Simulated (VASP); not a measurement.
A convergence study with VASP on KZnF3 (cubic perovskite): one setting is varied, all else stays as given below, so the limit is that of these other settings. The cell's lengths are 1 % over those of the tabulated start and one atom is moved, so it is off equilibrium.

```
KZnF3
1.0
    4.09050     0.00000     0.00000
    0.00000     4.09050     0.00000
    0.00000     0.00000     4.09050
K Zn F
1 1 3
Direct
  0.00000   0.00000   0.00000
  0.50000   0.50000   0.50000
  0.50000   0.00000   0.50000
  0.00000   0.50000   0.50000
  0.51482   0.50000   0.00000
```

All values below come from PBE GGA, VASP's PBE PAW potentials (set 64) (plane waves; VASP). The tightest run used: 1000 eV cut-off, 6×6×6 Γ-centred mesh, Gaussian smearing of 0.050 eV, potentials K_sv Zn F.

Gaps are read on the run's mesh, which can miss a band edge.

```
setting      E (eV/atom)  pressure (GPa)  largest force (eV/Å)  gap on the mesh (eV)  plane waves
-----------  -----------  --------------  --------------------  --------------------  -----------
ENCUT = 250      -4.2426         -121.75                 0.091                 3.830          630
ENCUT = 300      -4.1436          -54.51                 0.084                 3.736          840
ENCUT = 350      -4.0912          -20.64                 0.135                 3.754         1064
ENCUT = 400      -4.0731           -5.67                 0.115                 3.728         1261
```

Problem. These are the cheaper rows. Estimate the results at ENCUT = 1000, and how far the last row shown lies from them.

Solution. 
```csv
quantity,tightest run,last row shown is off by
E (eV/atom),-4.0652,-0.0078
pressure (GPa),2.58,-8.25
largest force (eV/Å),0.114,0.002
gap on the mesh (eV),3.721,0.007
```

Left out are rungs that failed or repeat a setting and relaxations that didn't move; long series are thinned to 24 rows.

The compound is KZnF3 in the cubic perovskite structure. The cell was not relaxed at this level, it is distorted from the ideal structure.
